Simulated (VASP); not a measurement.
# HgTe (NiAs type (invented)) (P6_3/mmc) in VASP: further runs

The runs below take HgTe (NiAs type (invented)) through single point, relaxation of cell and atoms, with PBE.

All numbers are computed with VASP 6.6.1; they aren't measurements. Logs are shortened: lines on timing, memory, paths and dates and some standing lists are left out, and cuts for length are marked.

**1. The cell of the first run**

It takes space group P6_3/mmc (No. 194, hexagonal). The conventional cell has a = 4.284 Å, b = 4.284 Å, c = 7.417 Å, α = 90.00°, β = 90.00°, γ = 120.00°. Hg (site symmetry -3m) has 6 Te at 3.09 Å and 2 Hg at 3.71 Å within 4.1 Å. Te (site symmetry -6m2) has 6 Hg at 3.09 Å within 4.1 Å.

**2. Single point, PBE**

INCAR

```
SYSTEM = HgTe
PREC = Accurate ; ENCUT = 520
EDIFF = 1E-7 ; ISMEAR = 0
SIGMA = 0.1 ; LREAL = .False.
LASPH = .True. ; NELM = 80
ALGO = Normal ; ISIF = 2
LWAVE = .False. ; LCHARG = .False.
GGA = PE ; NBANDS = 26
```

KPOINTS

```
regular mesh
0
Gamma
  12 12 6
  0 0 0
```

POSCAR

```
HgTe
1.0
    4.2842743744      0.0000000000      0.0000000000
   -2.1421371872      3.7102904450      0.0000000000
    0.0000000000      0.0000000000      7.4167236173
Hg Te
2 2
Direct
    0.0000000000      0.0000000000      0.0000000000
    0.0000000000      0.0000000000      0.5000000000
    0.3333333333      0.6666666667      0.2500000000
    0.6666666667      0.3333333333      0.7500000000
```

Potentials or basis: VASP PAW PBE potentials, release 64 (Hg, Te).

Command:

```
$ cat potpaw_PBE.64/Hg/POTCAR potpaw_PBE.64/Te/POTCAR > POTCAR
$ mpirun -np 1 vasp_std > vasp.out
```

OUTCAR:

```text
SYSTEM = HgTe
   PREC = Accurate
   ENCUT = 520
   EDIFF = 1E-7
   ISMEAR = 0
   LREAL = .False.
   LASPH = .True.
   NELM = 80
   ISIF = 2
   GGA = PE

 ion  position               nearest neighbor table
   1  0.000  0.000  0.000-   3 3.09   4 3.09   3 3.09   4 3.09   4 3.09   3 3.09   2 3.71   2 3.71

   2  0.000  0.000  0.500-   3 3.09   4 3.09   3 3.09   4 3.09   4 3.09   3 3.09   1 3.71   1 3.71

   3  0.333  0.667  0.250-   1 3.09   2 3.09   1 3.09   2 3.09   1 3.09   2 3.09
   4  0.667  0.333  0.750-   1 3.09   2 3.09   1 3.09   2 3.09   1 3.09   2 3.09

  LATTYP: Found a hexagonal cell.
 ALAT       =     4.2842743744
 C/A-ratio  =     1.7311504748

  Lattice vectors:

 A1 = (   4.2842743744,   0.0000000000,   0.0000000000)
 A2 = (  -2.1421371872,   3.7102904450,   0.0000000000)
 A3 = (   0.0000000000,   0.0000000000,   7.4167236173)

Analysis of symmetry for initial positions (statically):
=====================================================================
 Subroutine PRICEL returns:
 Original cell was already a primitive cell.

 Routine SETGRP: Setting up the symmetry group for a
 hexagonal supercell.

 Subroutine GETGRP returns: Found 24 space group operations
 (whereof 12 operations were pure point group operations)
 out of a pool of 24 trial point group operations.

The static configuration has the point symmetry D_3d.
 The point group associated with its full space group is D_6h.

Analysis of symmetry for dynamics (positions and initial velocities):
=====================================================================
 Subroutine PRICEL returns:
 Original cell was already a primitive cell.

 Routine SETGRP: Setting up the symmetry group for a
 hexagonal supercell.

 Subroutine GETGRP returns: Found 24 space group operations
 (whereof 12 operations were pure point group operations)
 out of a pool of 24 trial point group operations.

The dynamic configuration has the point symmetry D_3d.
 The point group associated with its full space group is D_6h.

 Subroutine INISYM returns: Found 24 space group operations
 (whereof 12 operations are pure point group operations),
 and found     1 'primitive' translations

----------------------------------------------------------------------------------------

                                     Primitive cell

  volume of cell :     117.8955

  direct lattice vectors                    reciprocal lattice vectors
     4.284274374  0.000000000  0.000000000     0.233411755  0.134760339  0.000000000
    -2.142137187  3.710290445  0.000000000     0.000000000  0.269520679  0.000000000
     0.000000000  0.000000000  7.416723617     0.000000000  0.000000000  0.134830425

  length of vectors
     4.284274374  4.284274374  7.416723617     0.269520679  0.269520679  0.134830425

  position of ions in fractional coordinates (direct lattice)
     0.000000000  0.000000000  0.000000000
     0.000000000  0.000000000  0.500000000
     0.333333333  0.666666667  0.250000000
     0.666666667  0.333333333  0.750000000

  ion indices of the primitive-cell ions
   primitive index   ion index
                 1           1
                 2           2
                 3           3
                 4           4

----------------------------------------------------------------------------------------

 KPOINTS: regular mesh

Automatic generation of k-mesh.
 Grid dimensions read from file:
 generate k-points for:   12   12    6

 Generating k-lattice:

  Cartesian coordinates                     Fractional coordinates (reciprocal lattice)
     0.019450980  0.011230028  0.000000000     0.083333333  0.000000000  0.000000000
     0.000000000  0.022460057  0.000000000     0.000000000  0.083333333  0.000000000
     0.000000000  0.000000000  0.022471738     0.000000000  0.000000000  0.166666667

  Length of vectors
     0.022460057  0.022460057  0.022471738

  Shift w.r.t. Gamma in fractional coordinates (k-lattice)
     0.000000000  0.000000000  0.000000000

 Subroutine IBZKPT returns following result:
 ===========================================

 Found     76 irreducible k-points:

 Following reciprocal coordinates:
            Coordinates               Weight
  0.000000  0.000000  0.000000      1.000000
  0.083333  0.000000  0.000000      6.000000
  0.166667  0.000000  0.000000      6.000000
  0.250000  0.000000  0.000000      6.000000
  0.333333  0.000000  0.000000      6.000000
  0.416667  0.000000  0.000000      6.000000
[... 16 lines left out ...]
  0.250000  0.000000  0.166667     12.000000
  0.333333  0.000000  0.166667     12.000000
 [... further k-points ...]
   k-points           NKPTS =     76   k-points in BZ     NKDIM =     76   number of bands    NBANDS=     26
   number of dos      NEDOS =    301   number of ions     NIONS =      4
   total plane-waves  NPLWV =  57344
   dimension x,y,z NGX =    32 NGY =   32 NGZ =   56
   dimension x,y,z NGXF=    64 NGYF=   64 NGZF=  112
   ions per type =               2   2
   NGX,Y,Z   is equivalent  to a cutoff of  12.42, 12.42, 12.55 a.u.
   NGXF,Y,Z  is equivalent  to a cutoff of  24.83, 24.83, 25.10 a.u.
 SYSTEM =  HgTe
   PREC   = accura    normal or accurate (medium, high low for compatibility)
   ISTART =      0    job   : 0-new  1-cont  2-samecut
   ICHARG =      2    charge: 1-file 2-atom 10-const
   ISPIN  =      1    spin polarized calculation?
   LNONCOLLINEAR =      F non collinear calculations
   LSORBIT =      F    spin-orbit coupling
   LASPH  =      T    aspherical Exc in radial PAW
   ENCUT  =  520.0 eV  38.22 Ry    6.18 a.u.   7.97  7.97 13.79*2*pi/ulx,y,z
   NELM   =     80;   NELMIN=  2; NELMDL= -5     # of ELM steps
   EDIFF  = 0.1E-06   stopping-criterion for ELM
   LREAL  =      F    real-space projection
   EDIFFG = 0.1E-05   stopping-criterion for IOM
   NSW    =      0    number of steps for IOM
   IBRION =     -1    ionic relax: 0-MD 1-quasi-New 2-CG
   NFREE  =      0    steps in history (QN), initial steepest desc. (CG)
   ISIF   =      2    stress and relaxation
   ISYM   =      2    0-nonsym 1-usesym 2-fastsym
   POTIM  = 0.5000    time-step for ionic-motion
   TEBEG  =    0.0;   TEEND  =   0.0 temperature during run
   PSTRESS=    0.0 pullay stress
   NELECT =      36.0000    total number of electrons
   NUPDOWN=      -1.0000    fix difference up-down
   EMIN   =  10.00;   EMAX   =-10.00  energy-range for DOS
   EFERMI =   0.00;   METHOD = LEGACY
   ISMEAR =     0;   SIGMA  =   0.10  broadening in eV -4-tet -1-fermi 0-gaus
   EFERMI_NEDOS =   21; number of points for ismear=-14 and -15
   IALGO  =     38    algorithm
   IMIX   =      4    mixing-type and parameters
     AMIX     =   0.40;   BMIX     =  1.00
     AMIX_MAG =   1.60;   BMIX_MAG =  1.00
  volume/ion in A,a.u.               =      29.47       198.90
  Fermi-wavevector in a.u.,A,eV,Ry     =   1.102410  2.083253 16.535274  1.215308
  Thomas-Fermi vector in A             =   2.238853
   LORBIT       =      0    0 simple, 1 ext, 2 COOP (PROOUT), +10 PAW based schemes
   GGA     = PE    functional components
   LHFCALC =     F    Hartree Fock is set to
   AEXX    =    0.0000 exact exchange contribution
   IVDW    =     0    specifies the selected vdW correction
   LEPSILON=     F    determine dielectric tensor
   LRPA    =     F    only Hartree local field effects (RPA)
 non-spin polarized calculation
 Gauss-broadening in eV      SIGMA  =   0.10
  energy-cutoff  :      520.00
  volume of cell :      117.90
 maximum number of plane-waves:      3207
 NGX is ok and might be reduce to    32
   NGX = 15   NGY = 15   NGZ = 27

 number of electron      36.0000001 magnetization

 Free energy of the ion-electron system (eV)
  ---------------------------------------------------
  ext. energy  EPLUGINS =         0.00000000
  ---------------------------------------------------
  free energy    TOTEN  =        -6.48674575 eV

  energy without entropy =       -6.48028489  energy(sigma->0) =       -6.48351532

 E-fermi :   4.0104     XC(G=0):  -9.6829

 val. band max:        4.0056020146   @ k =   0.4167   0.0000   0.1667
 cond. band min:       4.0392474802   @ k =   0.0833   0.0833   0.1667
 fundamental gap:      0.0336454657
 Fermi energy:         4.0104075664

 k-point     1 :       0.0000    0.0000    0.0000
  band No.  band energies     occupation
      1      -7.8116      2.00000
      2      -6.7999      2.00000
      3      -2.8780      2.00000
      4      -2.8780      2.00000
      5      -2.8614      2.00000
      6      -2.7810      2.00000
[... 18 lines left out ...]
     25      10.1990      0.00000
     26      11.0982      0.00000

 k-point     2 :       0.0833    0.0000    0.0000
  band No.  band energies     occupation
      1      -7.7594      2.00000
      2      -6.7947      2.00000
      3      -2.8731      2.00000
      4      -2.8358      2.00000
      5      -2.8119      2.00000
      6      -2.7775      2.00000
[... 18 lines left out ...]
     25      10.5348      0.00000
     26      11.0932      0.00000

 k-point     3 :       0.1667    0.0000    0.0000
  band No.  band energies     occupation
      1      -7.6088      2.00000
      2      -6.7801      2.00000
      3      -2.8648      2.00000
      4      -2.7793      2.00000
      5      -2.7145      2.00000
      6      -2.7054      2.00000
[... 18 lines left out ...]
     25      10.3457      0.00000
     26      10.3775      0.00000

 k-point     4 :       0.2500    0.0000    0.0000
  band No.  band energies     occupation
      1      -7.3812      2.00000
      2      -6.7586      2.00000
      3      -2.8652      2.00000
      4      -2.7889      2.00000
      5      -2.7523      2.00000
      6      -2.6104      2.00000
[... 18 lines left out ...]
     25      10.3266      0.00000
     26      10.8030      0.00000
[... 496 lines left out ...]
      1      -7.5633      2.00000
      2      -6.8494      2.00000
      3      -2.8422      2.00000
      4      -2.8079      2.00000
      5      -2.7405      2.00000
      6      -2.6611      2.00000
[... 18 lines left out ...]
     25      10.0875      0.00000
     26      10.5452      0.00000

 k-point    23 :       0.2500    0.0000    0.1667
  band No.  band energies     occupation
      1      -7.3441      2.00000
      2      -6.8057      2.00000
      3      -2.8415      2.00000
      4      -2.8048      2.00000
      5      -2.7302      2.00000
      6      -2.6345      2.00000
[... 18 lines left out ...]
     25      10.4942      0.00000
     26      10.7310      0.00000

 k-point    24 :       0.3333    0.0000    0.1667
  band No.  band energies     occupation
      1      -7.0970      2.00000
      2      -6.7573      2.00000
      3      -2.8837      2.00000
      4      -2.8515      2.00000
      5      -2.7554      2.00000
      6      -2.6509      2.00000
[... 18 lines left out ...]
     25      10.9632      0.00000
     26      11.5683      0.00000

 [... further k-points ...]

------------------------ aborting loop because EDIFF is reached ----------------------------------------

  FORCE on cell =-STRESS in cart. coord.  units (eV):
  Direction    XX          YY          ZZ          XY          YZ          ZX
  --------------------------------------------------------------------------------------
  -------------------------------------------------------------------------------------
  Total        0.0640223      0.0640223      0.0728272     -0.0000000      0.0000000     -0.0000000
  in kB        0.8700512      0.8700512      0.9897080     -0.0000000      0.0000000     -0.0000000
  external PRESSURE =       0.9099368 kB  Pullay stress =       0.0000000 kB

 VOLUME and BASIS-vectors are now :
 -----------------------------------------------------------------------------
  energy-cutoff  :      520.00
  volume of cell :      117.90
      direct lattice vectors                 reciprocal lattice vectors
     4.284274374  0.000000000  0.000000000     0.233411755  0.134760339  0.000000000
    -2.142137187  3.710290445  0.000000000     0.000000000  0.269520679  0.000000000
     0.000000000  0.000000000  7.416723617     0.000000000  0.000000000  0.134830425

 POSITION                                       TOTAL-FORCE (eV/Angst)
 -----------------------------------------------------------------------------------
      0.00000      0.00000      0.00000         0.000000      0.000000     -0.000000
      0.00000      0.00000      3.70836         0.000000      0.000000     -0.000000
     -0.00000      2.47353      1.85418         0.000000      0.000000      0.000000
      2.14214      1.23676      5.56254        -0.000000      0.000000     -0.000000
 -----------------------------------------------------------------------------------
    total drift:                                0.000000     -0.000000      0.000000

  FREE ENERGIE OF THE ION-ELECTRON SYSTEM (eV)
  ---------------------------------------------------
  free  energy   TOTEN  =        -6.4867457461 eV

  energy  without entropy=       -6.4802848867  energy(sigma->0) =       -6.48351532
```

Run time: 5.2 min. Hardware: 1 thread of Intel Xeon Platinum 8259CL at 2.50GHz (Skylake/Cascade Lake), shared host; peak memory 0.36 GiB.

Results:

* Free energy: -6.4867 eV
* Pressure: 0.1 GPa
* Band gap on the k mesh: zero (bands 18 and 19 overlap by 2.20 eV)

Levels at points of the mesh, in eV from the Fermi level:
```tsv
k point	band 14	band 15	band 16	band 17	band 18	band 19	band 20	band 21	band 22	band 23
(0.00, 0.00, 0.00)	-1.38	-0.97	-0.56	-0.56	0.32	0.32	2.78	4.32	5.07	5.07
(0.50, 0.00, 0.00)	-3.66	-3.07	-3.02	-1.96	0.19	0.95	1.82	2.80	4.09	5.20
(0.00, 0.00, 0.50)	-4.22	-0.11	-0.11	-0.11	-0.11	1.74	1.74	4.96	4.96	5.33
(0.50, 0.00, 0.50)	-5.04	-1.30	-1.30	-1.06	-1.06	-0.15	-0.15	4.44	4.44	6.04
```

Caveat: spin-orbit coupling is left out, which moves the levels of the heavy elements.

**3. Relaxation of cell and atoms, PBE**

This run uses another cell than the first one, of 33.64 Å³/atom.

INCAR

```
SYSTEM = HgTe
PREC = Accurate
ENCUT = 600
EDIFF = 1E-6
ISMEAR = 0
SIGMA = 0.1
LREAL = .False.
LASPH = .True.
NELM = 60
ALGO = Normal
ISIF = 3
LWAVE = .False.
LCHARG = .False.
GGA = PE
IBRION = 2
NSW = 100
EDIFFG = -0.005
```

KPOINTS is that of step 2.

POSCAR

```
HgTe
1.0
    4.5679100000      0.0000000000      0.0000000000
   -2.2839550000      3.9559260000      0.0000000000
    0.0000000000      0.0000000000      7.4456900000
Hg Te
2 2
Direct
    0.0000000000      0.0000000000      0.0000000000
    0.0000000000      0.0000000000      0.5000000000
    0.3333330000      0.6666670000      0.2500000000
    0.6666670000      0.3333330000      0.7500000000
```

Potentials or basis: VASP PAW PBE potentials, release 64 (Hg, Te).

Command:

```
$ cat potpaw_PBE.64/Hg/POTCAR potpaw_PBE.64/Te/POTCAR > POTCAR
$ mpirun -np 1 vasp_std > vasp.out
```

Run time: 27 min. Hardware: 1 thread of Intel Xeon Platinum 8259CL at 2.50GHz (Skylake/Cascade Lake), shared host; peak memory 0.47 GiB.

The run converged. Its results:

- Free energy: -6.4875 eV
- Relaxed volume: 29.58 Å³/atom
- Relaxed cell: a = 4.291 Å, b = 4.291 Å, c = 7.420 Å, α = 90.00°, β = 90.00°, γ = 120.00°
- Space group after relaxing (to 0.1 Å): P6_3/mmc (No. 194)
- Energy gained by relaxing: 61.8 meV/atom
- Ionic steps: 8
- Pressure after relaxing: 0.0 GPa
- Band gap on the k mesh: zero (bands 18 and 19 overlap by 2.19 eV)

The path:
```
step  energy change (eV)  largest force (eV/Å)  pressure (GPa)  volume (Å³)
   1              0.0000                0.0000           -3.92       134.55
   2             -0.2274                0.0000           -0.12       119.15
   3             -0.2278                0.0000            0.09       118.60
   4             -0.2376                0.0000            0.06       118.49
   5             -0.2473                0.0000            0.03       118.18
   6             -0.2474                0.0000            0.05       118.15
   7             -0.2474                0.0000            0.03       118.16
   8             -0.2474                0.0000           -0.01       118.33
```

Final structure:
```
CELL_PARAMETERS angstrom
4.29112 0.00000 0.00000
-2.14556 3.71622 0.00000
0.00000 0.00000 7.42018
ATOMIC_POSITIONS crystal
Hg 0.00000 0.00000 0.00000
Hg 0.00000 0.00000 0.50000
Te 0.33333 0.66667 0.25000
Te 0.66667 0.33333 0.75000
```

Levels at points of the mesh, in eV from the Fermi level:
| k point | band 16 | band 17 | band 18 | band 19 | band 20 | band 21 |
| --- | --- | --- | --- | --- | --- | --- |
| (0.00, 0.00, 0.00) | -0.56 | -0.56 | 0.32 | 0.32 | 2.78 | 4.29 |
| (0.50, 0.00, 0.00) | -3.00 | -1.95 | 0.19 | 0.95 | 1.81 | 2.80 |
| (0.00, 0.00, 0.50) | -0.11 | -0.11 | -0.11 | 1.73 | 1.73 | 4.96 |
| (0.50, 0.00, 0.50) | -1.29 | -1.05 | -1.05 | -0.14 | -0.14 | 4.45 |

Caveat: spin-orbit coupling is left out, which moves the levels of the heavy elements.

The gap in the log of VASP goes by the Fermi energy; the results here count the filled bands.